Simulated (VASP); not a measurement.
# EuMg2Sb2: structure and properties in VASP, part 3 of 8

Wanted: the relaxed cell of EuMg2Sb2 and its properties. The start is a cell from a database of measured crystal structures.

VASP 6.6.1, plane waves and PAW; the level of theory is named at each step.

So far, gap on the k-mesh (eV): step 2 (magnetic order: ferromagnetic) 0.363.

**4. Magnetic order: antiferromagnetic, q = (1/2, 1/2, 1/2)**

Level of this step: PBEsol, DFT+U (Eu f 5 eV), spin-polarised from an antiferromagnetic start; plane waves and PAW (Eu, Mg, Sb) (VASP).

Next, a pattern with opposite moments, which needs a doubled cell; q is given in the reciprocal vectors of the primitive cell.

INCAR

```
SYSTEM = EuMg2Sb2
PREC = Accurate
ENCUT = 450
EDIFF = 1E-06
NELM = 150
ISMEAR = 1
SIGMA = 0.2
LREAL = .FALSE.
ALGO = Normal
GGA = PS
NBANDS = 46
ISPIN = 2
MAGMOM = 7 -7 0 0 0 0 0 0 0 0
LDAU = .TRUE.
LDAUTYPE = 2
LDAUL = 3 -1 -1
LDAUU = 5 0 0
LDAUJ = 0 0 0
LDAUPRINT = 1
LASPH = .TRUE.
LMAXMIX = 6
AMIX = 0.2
BMIX = 1E-04
AMIX_MAG = 0.8
BMIX_MAG = 1E-04
LORBIT = 11
LWAVE = .FALSE.
LCHARG = .FALSE.
KPAR = 8
ISIF = 2
```

POSCAR

```
EuMg2Sb2
1.0
    9.3900000000      0.0000000000      0.0000000000
    2.3475000000      4.0659892708      0.0000000000
    4.6950000000      0.0000000000      7.7240000000
Eu Mg Sb
2 4 4
Direct
    0.0000000000      0.0000000000      0.0000000000
    0.5000000000      0.0000000000      0.0000000000
    0.5179333333      0.6666666667      0.6308000000
    0.0179333333      0.6666666667      0.6308000000
    0.9820666667      0.3333333333      0.3692000000
    0.4820666667      0.3333333333      0.3692000000
    0.7931166667      0.3333333333      0.7471000000
    0.2931166667      0.3333333333      0.7471000000
    0.7068833333      0.6666666667      0.2529000000
    0.2068833333      0.6666666667      0.2529000000
```

KPOINTS

```
Automatic mesh
0
Gamma
6 6 6
0 0 0
```

PAW data sets: Eu, Mg and Sb (PBE family, release 64).

On the command line:

```bash
$ mpirun -np 8 vasp_std
```

The program printed:

```text
[... set-up lines as in an earlier step ...]
 entering main loop
       N       E                     dE             d eps       ncg     rms          rms(c)
DAV:   1     0.528685150339E+03    0.52869E+03   -0.18105E+04 16390   0.315E+03
DAV:   2     0.111069109192E+03   -0.41762E+03   -0.37409E+03 19338   0.613E+02
DAV:   3    -0.272297137530E+02   -0.13830E+03   -0.13403E+03 17712   0.207E+02
DAV:   4    -0.426852872740E+02   -0.15456E+02   -0.15364E+02 23438   0.672E+01
DAV:   5    -0.449548515791E+02   -0.22696E+01   -0.22644E+01 24056   0.246E+01    0.535E+01
DAV:   6    -0.548700565283E+02   -0.99152E+01   -0.57203E+00 23252   0.214E+01    0.245E+01
DAV:   7    -0.548434672360E+02    0.26589E-01   -0.27826E+00 24912   0.402E+01    0.169E+01
DAV:   8    -0.547265043523E+02    0.11696E+00   -0.59065E-01 24898   0.175E+01    0.140E+01
DAV:   9    -0.546931752768E+02    0.33329E-01   -0.19246E-01 23484   0.483E+00    0.992E+00
DAV:  10    -0.547089122925E+02   -0.15737E-01   -0.98864E-02 21854   0.238E+00    0.552E+00
DAV:  11    -0.547093569779E+02   -0.44469E-03   -0.24710E-02 23694   0.166E+00    0.251E+00
DAV:  12    -0.547093884740E+02   -0.31496E-04   -0.82897E-03 20876   0.203E+00    0.162E+00
DAV:  13    -0.547088453175E+02    0.54316E-03   -0.69572E-03 23574   0.990E-01    0.194E+00
DAV:  14    -0.547091208946E+02   -0.27558E-03   -0.38368E-03 21402   0.327E-01    0.404E-01
DAV:  15    -0.547092396407E+02   -0.11875E-03   -0.99152E-04 23334   0.197E-01    0.457E-01
DAV:  16    -0.547092732873E+02   -0.33647E-04   -0.36635E-04 18916   0.845E-02    0.138E-01
DAV:  17    -0.547092784671E+02   -0.51798E-05   -0.17931E-04 22182   0.937E-02    0.237E-01
DAV:  18    -0.547092795402E+02   -0.10730E-05   -0.60348E-05 19022   0.455E-02    0.978E-02
DAV:  19    -0.547092813229E+02   -0.17828E-05   -0.23800E-05 20054   0.294E-02    0.132E-01
DAV:  20    -0.547092824320E+02   -0.11090E-05   -0.80748E-06 15770   0.254E-02    0.724E-02
DAV:  21    -0.547092824924E+02   -0.60363E-07   -0.17679E-06 10448   0.174E-02
   1 F= -.54709282E+02 E0= -.54710286E+02  d E =0.300980E-02  mag=     0.0000
```

Wall time 6.8 min (8 MPI ranks of Intel Xeon 6975P-C (Granite Rapids), shared host); peak memory 11 GiB.

From OUTCAR (step 4):

```text
  LATTYP: Found a body centered orthorhombic cell.
 ALAT       =     4.6950000000
 B/A-ratio  =     1.7320508076
 C/A-ratio  =     3.2903088392

 Subroutine GETGRP returns: Found  4 space group operations
 (whereof  4 operations were pure point group operations)

The static configuration has the point symmetry C_2h.

 Found     68 irreducible k-points:

   k-points           NKPTS =     68   k-points in BZ     NKDIM =     68   number of bands    NBANDS=     46

   dimension x,y,z NGX =    70 NGY =   32 NGZ =   64
   dimension x,y,z NGXF=   140 NGYF=   64 NGZF=  128

   ENCUT  =  450.0 eV  33.07 Ry    5.75 a.u.  16.24  8.12 15.63*2*pi/ulx,y,z

   NELECT =      62.0000    total number of electrons

atom =   1  type =  1  l = 3

 onsite density matrix

spin component  1

  0.9740  0.0002 -0.0000 -0.0004  0.0000 -0.0001 -0.0000
  0.0002  0.9740  0.0001  0.0001  0.0011  0.0001  0.0000
 -0.0000  0.0001  0.9747 -0.0000 -0.0001  0.0012 -0.0000
 -0.0004  0.0001 -0.0000  0.9760  0.0000 -0.0001  0.0000
  0.0000  0.0011 -0.0001  0.0000  0.9747  0.0001 -0.0000
 -0.0001  0.0001  0.0012 -0.0001  0.0001  0.9741  0.0001
 -0.0000  0.0000 -0.0000  0.0000 -0.0000  0.0001  0.9763

spin component  2

  0.0007 -0.0000  0.0000  0.0006 -0.0000  0.0000 -0.0000
 -0.0000  0.0013 -0.0000 -0.0000 -0.0003 -0.0000 -0.0000
  0.0000 -0.0000  0.0006  0.0000  0.0000 -0.0003 -0.0000
  0.0006 -0.0000  0.0000  0.0007 -0.0000  0.0000 -0.0000
 -0.0000 -0.0003  0.0000 -0.0000  0.0006 -0.0000 -0.0000
  0.0000 -0.0000 -0.0003  0.0000 -0.0000  0.0013 -0.0000
 -0.0000 -0.0000 -0.0000 -0.0000 -0.0000 -0.0000  0.0005

 occupancies and eigenvectors

  o =  0.0001  v =  0.0000  0.0000  0.0000  0.0000  0.0000  0.0000  0.0000 -0.6934  0.0007 -0.0006  0.7205  0.0010 -0.0004 -0.0000      0.0000  0.0000  0.0000  0.0000  0.0000  0.0000  0.0000  0.0000  0.0000  0.0000  0.0000  0.0000  0.0000  0.0000
  o =  0.0005  v =  0.0000  0.0000  0.0000  0.0000  0.0000  0.0000  0.0000 -0.0000  0.0199  0.0900 -0.0000  0.0520  0.0345  0.9938      0.0000  0.0000  0.0000  0.0000  0.0000  0.0000  0.0000  0.0000  0.0000  0.0000  0.0000  0.0000  0.0000  0.0000
  o =  0.0005  v =  0.0000  0.0000  0.0000  0.0000  0.0000  0.0000  0.0000  0.0000  0.1803  0.8020  0.0000  0.4630  0.3123 -0.1113      0.0000  0.0000  0.0000  0.0000  0.0000  0.0000  0.0000  0.0000  0.0000  0.0000  0.0000  0.0000  0.0000  0.0000
  o =  0.0005  v =  0.0000  0.0000  0.0000  0.0000  0.0000  0.0000  0.0000  0.0132  0.3027 -0.4684  0.0108  0.8113 -0.1748  0.0000      0.0000  0.0000  0.0000  0.0000  0.0000  0.0000  0.0000  0.0000  0.0000  0.0000  0.0000  0.0000  0.0000  0.0000
  o =  0.0013  v =  0.0000  0.0000  0.0000  0.0000  0.0000  0.0000  0.0000  0.7161  0.0835  0.0270  0.6892 -0.0468 -0.0482 -0.0000      0.0000  0.0000  0.0000  0.0000  0.0000  0.0000  0.0000  0.0000  0.0000  0.0000  0.0000  0.0000  0.0000  0.0000
  o =  0.0015  v =  0.0000  0.0000  0.0000  0.0000  0.0000  0.0000  0.0000 -0.0784  0.8071  0.1729 -0.0760 -0.2994 -0.4660 -0.0000      0.0000  0.0000  0.0000  0.0000  0.0000  0.0000  0.0000  0.0000  0.0000  0.0000  0.0000  0.0000  0.0000  0.0000
  o =  0.0015  v =  0.0000  0.0000  0.0000  0.0000  0.0000  0.0000  0.0000  0.0000  0.4659 -0.3142  0.0000 -0.1814  0.8070  0.0007      0.0000  0.0000  0.0000  0.0000  0.0000  0.0000  0.0000  0.0000  0.0000  0.0000  0.0000  0.0000  0.0000  0.0000
  o =  0.9731  v = -0.0000  0.3884 -0.5448 -0.0000 -0.3145  0.6727 -0.0310  0.0000  0.0000  0.0000  0.0000  0.0000  0.0000  0.0000      0.0000  0.0000  0.0000  0.0000  0.0000  0.0000  0.0000  0.0000  0.0000  0.0000  0.0000  0.0000  0.0000  0.0000
  o =  0.9732  v =  0.2254 -0.6960 -0.2728  0.0753  0.4725  0.4018 -0.0000  0.0000  0.0000  0.0000  0.0000  0.0000  0.0000  0.0000      0.0000  0.0000  0.0000  0.0000  0.0000  0.0000  0.0000  0.0000  0.0000  0.0000  0.0000  0.0000  0.0000  0.0000
  o =  0.9739  v =  0.9511  0.1279  0.1003  0.1826 -0.1737 -0.0738  0.0000  0.0000  0.0000  0.0000  0.0000  0.0000  0.0000  0.0000      0.0000  0.0000  0.0000  0.0000  0.0000  0.0000  0.0000  0.0000  0.0000  0.0000  0.0000  0.0000  0.0000  0.0000
  o =  0.9755  v =  0.1048  0.4913 -0.4042 -0.1165  0.7001 -0.2837 -0.0000  0.0000  0.0000  0.0000  0.0000  0.0000  0.0000  0.0000      0.0000  0.0000  0.0000  0.0000  0.0000  0.0000  0.0000  0.0000  0.0000  0.0000  0.0000  0.0000  0.0000  0.0000
  o =  0.9756  v = -0.0000  0.3143  0.6732 -0.0000  0.3887  0.5443 -0.0266  0.0000  0.0000  0.0000  0.0000  0.0000  0.0000  0.0000      0.0000  0.0000  0.0000  0.0000  0.0000  0.0000  0.0000  0.0000  0.0000  0.0000  0.0000  0.0000  0.0000  0.0000
  o =  0.9761  v =  0.1833 -0.0887  0.0461 -0.9734 -0.0799  0.0512  0.0000  0.0000  0.0000  0.0000  0.0000  0.0000  0.0000  0.0000      0.0000  0.0000  0.0000  0.0000  0.0000  0.0000  0.0000  0.0000  0.0000  0.0000  0.0000  0.0000  0.0000  0.0000
  o =  0.9763  v = -0.0000  0.0204  0.0010  0.0000  0.0006  0.0354  0.9992  0.0000  0.0000  0.0000  0.0000  0.0000  0.0000  0.0000      0.0000  0.0000  0.0000  0.0000  0.0000  0.0000  0.0000  0.0000  0.0000  0.0000  0.0000  0.0000  0.0000  0.0000

atom =   2  type =  1  l = 3

 onsite density matrix

spin component  1

spin component  2

 occupancies and eigenvectors

[...]
o =  0.9755  v =  0.0000  0.0000  0.0000  0.0000  0.0000  0.0000  0.0000  0.1048  0.4913 -0.4042 -0.1165  0.7001 -0.2837 -0.0000      0.0000  0.0000  0.0000  0.0000  0.0000  0.0000  0.0000  0.0000  0.0000  0.0000  0.0000  0.0000  0.0000  0.0000
  o =  0.9756  v =  0.0000  0.0000  0.0000  0.0000  0.0000  0.0000  0.0000 -0.0000  0.3143  0.6732 -0.0000  0.3887  0.5443 -0.0266      0.0000  0.0000  0.0000  0.0000  0.0000  0.0000  0.0000  0.0000  0.0000  0.0000  0.0000  0.0000  0.0000  0.0000
  o =  0.9761  v =  0.0000  0.0000  0.0000  0.0000  0.0000  0.0000  0.0000  0.1833 -0.0887  0.0461 -0.9734 -0.0799  0.0512  0.0000      0.0000  0.0000  0.0000  0.0000  0.0000  0.0000  0.0000  0.0000  0.0000  0.0000  0.0000  0.0000  0.0000  0.0000
  o =  0.9763  v =  0.0000  0.0000  0.0000  0.0000  0.0000  0.0000  0.0000 -0.0000  0.0204  0.0010  0.0000  0.0006  0.0354  0.9992      0.0000  0.0000  0.0000  0.0000  0.0000  0.0000  0.0000  0.0000  0.0000  0.0000  0.0000  0.0000  0.0000  0.0000

 E-fermi :   3.7672

 spin component 1
 k-point     1 :       0.0000    0.0000    0.0000
  band No.  band energies     occupation
    ...
     27       3.0500      1.00000
     28       3.0890      1.00001
     29       3.6744      0.84963
     30       3.6839      0.82076
     31       3.7558      0.54816
     32       4.6577     -0.00000
     33       5.1348     -0.00000
     34       5.1950     -0.00000
     35       5.2337     -0.00000
     36       5.7805     -0.00000
    ...

 k-point     2 :       0.1667    0.0000   -0.0000
  band No.  band energies     occupation
    ...
     27       2.9644      1.00000
     28       3.0734      1.00001
     29       3.2704      1.00124
     30       3.4978      1.03352
     31       3.5535      1.03085
     32       4.5909     -0.00000
     33       5.3003     -0.00000
     34       5.5402     -0.00000
     35       5.6409     -0.00000
     36       6.0378     -0.00000
    ...

 k-point     3 :       0.1667    0.0000    0.1667
  band No.  band energies     occupation
    ...
     27       3.0418      1.00000
     28       3.0852      1.00001
     29       3.1807      1.00014
     30       3.6069      0.99045
     31       3.6304      0.95424
     32       4.7151     -0.00000
     33       5.2899     -0.00000
     34       5.3424     -0.00000
     35       5.5935     -0.00000
     36       5.6696     -0.00000
    ...

 k-point     4 :       0.3333    0.0000   -0.0000
  band No.  band energies     occupation
    ...
     27       2.9341      1.00000
     28       3.0185      1.00000
     29       3.0389      1.00000
     30       3.1837      1.00015
     31       3.2161      1.00034
     32       4.6180     -0.00000
     33       5.2263     -0.00000
     34       5.7427     -0.00000
     35       5.9163     -0.00000
     36       6.4020     -0.00000
    ...

  Total       -0.9133613     -0.8798830     -1.4884071      0.0289931     -0.0005383      0.0009323
  in kB       -4.9622552     -4.7803688     -8.0864561      0.1575182     -0.0029246      0.0050652
  external PRESSURE =      -5.9430267 kB  Pullay stress =       0.0000000 kB

  energy-cutoff  :      450.00
  volume of cell :      294.90
      direct lattice vectors                 reciprocal lattice vectors
     9.390000000  0.000000000  0.000000000     0.106496273 -0.061485652 -0.064733299
     2.347500000  4.065989271  0.000000000     0.000000000  0.245942607  0.000000000
     4.695000000  0.000000000  7.724000000     0.000000000  0.000000000  0.129466598

 POSITION                                       TOTAL-FORCE (eV/Angst)
 -----------------------------------------------------------------------------------
      0.00000      0.00000      0.00000         0.000000      0.000000      0.000000
      4.69500      0.00000      0.00000         0.000000      0.000000      0.000000
      9.39000      2.71066      4.87230         0.000128     -0.000074     -0.025802
      4.69500      2.71066      4.87230         0.000128     -0.000074     -0.025802
     11.73750      1.35533      2.85170        -0.000128      0.000074      0.025802
      7.04250      1.35533      2.85170        -0.000128      0.000074      0.025802
     11.73750      1.35533      5.77060         0.000581     -0.000335      0.107786
      7.04250      1.35533      5.77060         0.000581     -0.000335      0.107786
      9.39000      2.71066      1.95340        -0.000581      0.000335     -0.107786
      4.69500      2.71066      1.95340        -0.000581      0.000335     -0.107786
 -----------------------------------------------------------------------------------
    total drift:                                0.000000      0.000000      0.000000

  FREE ENERGIE OF THE ION-ELECTRON SYSTEM (eV)
  ---------------------------------------------------
  free  energy   TOTEN  =       -54.7092824924 eV

  energy  without entropy=      -54.7122922929  energy(sigma->0) =      -54.71028576

 total charge
# of ion       s       p       d       f       tot
--------------------------------------------------
    1        2.027   5.737   0.242   6.822  14.828
    2        2.027   5.737   0.242   6.822  14.828
    3        0.177   0.133   0.021   0.000   0.330
    4        0.177   0.133   0.021   0.000   0.330
    5        0.177   0.133   0.021   0.000   0.330
    6        0.177   0.133   0.021   0.000   0.330
    7        1.113   1.435   0.009   0.000   2.557
    8        1.113   1.435   0.009   0.000   2.557
    9        1.113   1.435   0.009   0.000   2.557
   10        1.113   1.435   0.009   0.000   2.557
--------------------------------------------------
tot          9.214  17.742   0.604  13.644  41.204

 magnetization (x)
# of ion       s       p       d       f       tot
--------------------------------------------------
    1       -0.011  -0.104   0.047   6.811   6.743
    2        0.011   0.104  -0.047  -6.811  -6.743
    3       -0.001  -0.001  -0.000   0.000  -0.002
    4        0.001   0.001   0.000   0.000   0.002
    5        0.001   0.001   0.000   0.000   0.002
    6       -0.001  -0.001  -0.000   0.000  -0.002
    7        0.001   0.007  -0.000   0.000   0.008
    8       -0.001  -0.007   0.000   0.000  -0.008
    9       -0.001  -0.007   0.000   0.000  -0.008
   10        0.001   0.007  -0.000   0.000   0.008
--------------------------------------------------
tot          0.000   0.000   0.000   0.000   0.000

[... 6 further parts left out ...]
```

Numbers from this step:

* irreducible k-points: 68
* symmetry operations: 4
* free energy (TOTEN): -54.7093 eV
* energy at zero smearing: -54.7103 eV
* Fermi energy: 3.767 eV
* pressure: -0.5943 GPa
* conduction bottom at k: 0, 0, 0.5
* least direct gap at k: 0, 0, 0
* gap on the k-mesh: 0.5622 eV
* least direct gap on the k-mesh: 0.9019 eV

Force by atom:

| atom | x (eV/Å) | y (eV/Å) | z (eV/Å) | size |
| --- | --- | --- | --- | --- |
| Eu1 | 0.000 | 0.000 | 0.000 | 0.000 |
| Eu2 | 0.000 | 0.000 | 0.000 | 0.000 |
| Mg3 | 0.000 | 0.000 | -0.026 | 0.026 |
| Mg4 | 0.000 | 0.000 | -0.026 | 0.026 |
| Mg5 | 0.000 | 0.000 | 0.026 | 0.026 |
| Mg6 | 0.000 | 0.000 | 0.026 | 0.026 |
| Sb7 | 0.001 | 0.000 | 0.108 | 0.108 |
| Sb8 | 0.001 | 0.000 | 0.108 | 0.108 |
| Sb9 | -0.001 | 0.000 | -0.108 | 0.108 |
| Sb10 | -0.001 | 0.000 | -0.108 | 0.108 |

The energy lies -1.4 meV an atom from the first pattern. The run ends antiferromagnetic with a largest moment of 6.74 μB, and the mesh shows a gap of 0.56 eV.

[end of part 3 of 8]

[Lines on the potential files, build, host, timing and source positions are cut from VASP's logs without a mark.]

[Logs are printed without paths, hosts, clocks, repeated set-up lines and the standing remarks that a program may print on its own settings, such as how far it seeks lower states.]

[Hosts, paths, dates, database ids (printed as entryN), source tags and the programs' standing remarks are cut or masked in the printed files.]

[A measured line is paired with the nearest computed mode of its activity, which favours agreement.]

[In band tables of VASP the shares of atoms and orbitals are scaled to a sum of 1 inside the atoms' spheres.]
